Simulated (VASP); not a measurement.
Level of theory: PBE GGA, VASP's PBE PAW potentials (set 64) (plane waves; VASP).

A VASP calculation is set up with these files.

**INCAR**
```
SYSTEM = ZnAl2O4
PREC = Accurate
ENCUT = 520
EDIFF = 1E-7
NELM = 100
ALGO = Normal
LREAL = Auto
LASPH = .TRUE.
ISMEAR = -5
GGA = PE
LMAXMIX = 4
LWAVE = .FALSE.
LCHARG = .TRUE.
LORBIT = 11
NEDOS = 601
ISIF = 2
```

**POSCAR**
```
ZnAl2O4
1
    0.0000000000     4.0884648403     4.0884648403
    4.0884648403     0.0000000000     4.0884648403
    4.0884648403     4.0884648403     0.0000000000
Al Zn O
4 2 8
Direct
  0.6250000000   0.1250000000   0.6250000000
  0.1250000000   0.6250000000   0.6250000000
  0.6250000000   0.6250000000   0.1250000000
  0.6250000000   0.6250000000   0.6250000000
  0.0000000000   0.0000000000   0.0000000000
  0.2500000000   0.2500000000   0.2500000000
  0.3894482396   0.8316552810   0.3894482396
  0.4183447190   0.8605517604   0.8605517604
  0.3894482396   0.3894482396   0.8316552810
  0.8605517604   0.4183447190   0.8605517604
  0.3894482396   0.3894482396   0.3894482396
  0.8605517604   0.8605517604   0.8605517604
  0.8316552810   0.3894482396   0.3894482396
  0.8605517604   0.8605517604   0.4183447190
```

**KPOINTS**
```
Automatic mesh
0
Gamma
5 5 5
0 0 0
```

POTCAR, in this order: Al Zn O (PBE.64 set). Program: vasp_std.

Task: Predict the energy per atom (σ→0), band gap (on the k-mesh).

Result: 
```yaml
energy per atom (σ→0): -6.682 eV/atom
band gap (on the k-mesh): 3.84 eV
```

### OSZICAR
```
...
DAV:  13    -0.935440580536E+02    0.17532E-04   -0.76373E-04  1174   0.164E-01    0.427E-02
DAV:  14    -0.935440328616E+02    0.25192E-04   -0.23248E-04  1598   0.402E-01    0.152E-02
DAV:  15    -0.935440363659E+02   -0.35044E-05   -0.68186E-05  1388   0.737E-02    0.105E-02
DAV:  16    -0.935440353026E+02    0.10634E-05   -0.47850E-06  1496   0.262E-02    0.573E-03
DAV:  17    -0.935440350365E+02    0.26607E-06   -0.12334E-06  1392   0.686E-03    0.328E-03
DAV:  18    -0.935440349024E+02    0.13413E-06   -0.15032E-06  1408   0.998E-03    0.108E-03
DAV:  19    -0.935440348427E+02    0.59637E-07   -0.13756E-07   640   0.412E-03
   1 F= -.93544035E+02 E0= -.93544035E+02  d E =0.000000E+00
```

The compound is ZnAl2O4 in the spinel structure. It was relaxed first.
